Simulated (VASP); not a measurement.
Consider the following.

```
GdN
1.0
    1.72527     0.99609     2.95280
   -1.72527     0.99609     2.95280
    0.00000    -1.99218     2.95280
Gd N
1 1
Cartesian
  0.00000   0.00000   6.75364
  0.00000   0.00000   2.10476
```

Calculation: PBE GGA, VASP's PBE PAW potentials (set 64) (plane waves; VASP). Settings: 520 eV cut-off, 7×7×7 Γ-centred mesh, Gaussian smearing of 0.050 eV, potentials Gd_3 N.

The 4f electrons are frozen in the core of the lanthanide potential, so 4f levels, which can set the real gap, and their magnetism are missing.

### Question
The ions, cell shape and volume are relaxed. Which structure does the run end with?

### Answer

```
GdN
1.0
    1.76165     1.01709     2.87601
   -1.76165     1.01709     2.87601
    0.00000    -2.03418     2.87601
Gd N
1 1
Direct
  0.75443   0.75443   0.75443
  0.24557   0.24557   0.24557
```
Space group R3m (160), at a tolerance of 0.03 Å.

### Question
How do energy and volume change from the first to the last step?

### Answer
The energy (σ→0) changes by -33.2 meV/atom and the volume by +1.5 %, in 10 ionic steps.

```
step  E(σ→0) (eV)  max force (eV/Å)  pressure (GPa)  volume (Å³)
----  -----------  ----------------  --------------  -----------
1        -16.0944             0.434            4.07        30.45
2        -16.1330             0.149           -4.98        32.15
3        -16.1411             0.222           -2.50        31.63
4        -16.1523             0.191            0.61        30.90
5        -16.1525             0.196            0.26        30.97
6        -16.1566             0.136            0.26        30.94
7        -16.1607             0.009            0.46        30.83
8        -16.1608             0.004            0.40        30.84
9        -16.1605             0.005           -0.79        31.08
10       -16.1609             0.000            0.00        30.92
```

The structure was generated: GdN was put into the alpha-GeTe type (R3m), which need not be its known phase. This run relaxes it. Symmetry was kept, so distortions that lower it aren't found.
